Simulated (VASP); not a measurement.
Here is a VASP 6.6.1 calculation.

File INCAR:

```
SYSTEM = CsRe
PREC = Accurate
ENCUT = 600
EDIFF = 1E-7
ISMEAR = -1
SIGMA = 0.05
LREAL = .FALSE.
LASPH = .TRUE.
NELM = 100
ALGO = Fast
ISIF = 3
LWAVE = .FALSE.
LCHARG = .FALSE.
GGA = PS
IBRION = 2
NSW = 40
EDIFFG = -0.01
PSTRESS = 200
```

Contents of KPOINTS:

```
regular mesh
0
G
  7 7 7
  0 0 0
```

Contents of POSCAR:

```
CsRe
1.0
    0.0000000000      3.4223023900      3.4223023900
    3.4223023900      0.0000000000      3.4223023900
    3.4223023900      3.4223023900      0.0000000000
Cs Re
1 1
Direct
    0.2500000000      0.2500000000      0.2500000000
    0.5000000000      0.5000000000      0.5000000000
```

Potentials or basis: VASP PAW PBE potentials, release 64 (Cs_sv, Re).

Run with:

```console
$ cat potpaw_PBE.64/Cs_sv/POTCAR potpaw_PBE.64/Re/POTCAR > POTCAR
$ mpirun -np 1 vasp_std > vasp.out
```

Estimate the relaxed volume.

23.99 Å³/atom.

Predict the space group after relaxing (to 0.05 Å).

F-43m (No. 216).

Estimate the band gap on the k mesh.

none (metal or under the smearing width).

Predict the relaxed cell.

a = 4.079 Å, b = 4.079 Å, c = 4.079 Å, α = 60.00°, β = 60.00°, γ = 60.00°.

Final structure:
```yaml
crystal:
  lattice:
    - [0.00000, 2.88421, 2.88421]
    - [2.88421, 0.00000, 2.88421]
    - [2.88421, 2.88421, 0.00000]
  atoms:
    - { symbol: Cs, position: [0.25000, 0.25000, 0.25000] }
    - { symbol: Re, position: [0.50000, 0.50000, 0.50000] }
```

Caveat: the cell is relaxed towards a set pressure, so the enthalpy falls and the energy may rise; the volume moved by over 15 % at a fixed basis, so the end points are rough; the PAW data sets were made with another functional, which shifts forces and pressure a little. Spin-orbit coupling is left out, which matters for the levels of Cs, Re.

The PBEsol cell relaxation behind this (2 atoms in its input) needed 8.1 min on one MPI rank of Intel Xeon Platinum 8488C (Sapphire Rapids). The host was shared with other jobs.
